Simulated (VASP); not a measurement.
Data:

```
CoSc
1.0
    3.14226     0.00000     0.00000
    0.00000     3.14226     0.00000
    0.00000     0.00000     3.14226
Sc Co
1 1
Direct
  0.50000   0.50000   0.50000
  0.00000   0.00000   0.00000
```

Method: r2SCAN meta-GGA, VASP's PBE PAW potentials (set 64) (plane waves; VASP). Numerical set-up: 480 eV cut-off, 10×10×10 Γ-centred mesh, first-order Methfessel-Paxton smearing of 0.10 eV, potentials Sc_sv Co.

The run has a spin-polarised start.

Each row applies one change to this cell, which was relaxed at other settings and keeps the small stress of the first row; at a fixed cut-off the stress holds a Pulay part, so it need not integrate to ΔE exactly. Stress is in GPa, positive when the cell is compressed.

```json
[
 {"change": "none", "ΔE (meV/atom)": "0.0", "σxx": "0.06", "σyy": "0.06", "σzz": "0.06", "largest shear component, with its sign (GPa)": "0.00", "largest force (eV/Å)": "0.000", "moment (μB)": "0.22"},
 {"change": "biaxial strain of +1.5 % in the xz plane", "ΔE (meV/atom)": "(withheld)", "σxx": "(withheld)", "σyy": "(withheld)", "σzz": "(withheld)", "largest shear component, with its sign (GPa)": "(withheld)", "largest force (eV/Å)": "(withheld)", "moment (μB)": "(withheld)"},
 {"change": "atom 1 (Sc) moved by 0.075 Å along x", "ΔE (meV/atom)": "6.6", "σxx": "0.15", "σyy": "0.22", "σzz": "0.22", "largest shear component, with its sign (GPa)": "0.00", "largest force (eV/Å)": "0.352", "moment (μB)": "0.22"},
 {"change": "isotropic strain of +1.0 %", "ΔE (meV/atom)": "4.0", "σxx": "-2.85", "σyy": "-2.85", "σzz": "-2.85", "largest shear component, with its sign (GPa)": "0.00", "largest force (eV/Å)": "0.000", "moment (μB)": "0.20"},
 {"change": "atom 1 (Sc) moved by 0.050 Å along y", "ΔE (meV/atom)": "3.0", "σxx": "0.14", "σyy": "0.10", "σzz": "0.14", "largest shear component, with its sign (GPa)": "0.00", "largest force (eV/Å)": "0.235", "moment (μB)": "0.22"},
 {"change": "atom 2 (Co) moved by 0.100 Å along x", "ΔE (meV/atom)": "(withheld)", "σxx": "(withheld)", "σyy": "(withheld)", "σzz": "(withheld)", "largest shear component, with its sign (GPa)": "(withheld)", "largest force (eV/Å)": "(withheld)", "moment (μB)": "(withheld)"}
]
```

What belongs in the gaps?

- biaxial strain of +1.5 % in the xz plane, ΔE (meV/atom): 5.1
- biaxial strain of +1.5 % in the xz plane, σxx: -3.61
- biaxial strain of +1.5 % in the xz plane, σyy: -1.32
- biaxial strain of +1.5 % in the xz plane, σzz: -3.61
- biaxial strain of +1.5 % in the xz plane, largest shear component, with its sign (GPa): 0.00
- biaxial strain of +1.5 % in the xz plane, largest force (eV/Å): 0.000
- biaxial strain of +1.5 % in the xz plane, moment (μB): 0.21
- atom 2 (Co) moved by 0.100 Å along x, ΔE (meV/atom): 11.8
- atom 2 (Co) moved by 0.100 Å along x, σxx: 0.25
- atom 2 (Co) moved by 0.100 Å along x, σyy: 0.36
- atom 2 (Co) moved by 0.100 Å along x, σzz: 0.36
- atom 2 (Co) moved by 0.100 Å along x, largest shear component, with its sign (GPa): 0.00
- atom 2 (Co) moved by 0.100 Å along x, largest force (eV/Å): 0.471
- atom 2 (Co) moved by 0.100 Å along x, moment (μB): 0.22

Failed runs are left out, and for metals the shear rows, which the mesh's noise covers.

The structure comes from a computed database's ScCo entry (Pm-3m); how it stands against other phases isn't given here. The cell was not relaxed at this level. The spin order is the one that the start imposed; others were not tried in this run.
